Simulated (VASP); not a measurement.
Level of theory: PBE GGA, VASP's PBE PAW potentials (set 64) (plane waves; VASP 6.6.1).

VASP input:

File POSCAR:
```
K2Te
1
    0.0000000000     4.1130731550     4.1130731550
    4.1130731550     0.0000000000     4.1130731550
    4.1130731550     4.1130731550     0.0000000000
K Te
2 1
Direct
  0.7500000000   0.7500000000   0.7500000000
  0.2500000000   0.2500000000   0.2500000000
  0.0000000000   0.0000000000   0.0000000000
```

### KPOINTS
```
K-points
0
Gamma
 4 4 4
```

INCAR:
```
! general
SYSTEM  = K2Te
PREC    = Accurate
ENCUT   = 400
LREAL   = .FALSE.
LASPH   = .TRUE.   ! aspherical one-centre terms

! electronic loop
EDIFF   = 1E-6   ! SCF stop (eV)
NELM    = 100   ! most electronic steps
ALGO    = Normal   ! blocked Davidson
LMAXMIX = 4

! smearing
ISMEAR  = 0   ! Gaussian
SIGMA   = 0.05

! functional
GGA     = PE   ! PBE

! output
LWAVE   = .TRUE.
LCHARG  = .FALSE.
```

POTCAR, in this order: K_sv Te (PBE.64 set). Program: vasp_std.

Task: What will the output report for the number of irreducible k-points (NKPTS), largest plane-wave count, number of space-group operations, FFT grid (NGX, NGY, NGZ)?

Result: 
```
Quantity                                       Value
--------------------------------------  ------------
number of irreducible k-points (NKPTS)             8
largest plane-wave count                        2565
number of space-group operations                  48
FFT grid (NGX, NGY, NGZ)                40 × 40 × 40
```

The structure comes from a computed database's K2Te entry (Fm-3m); how it stands against other phases isn't given here. It was relaxed first.
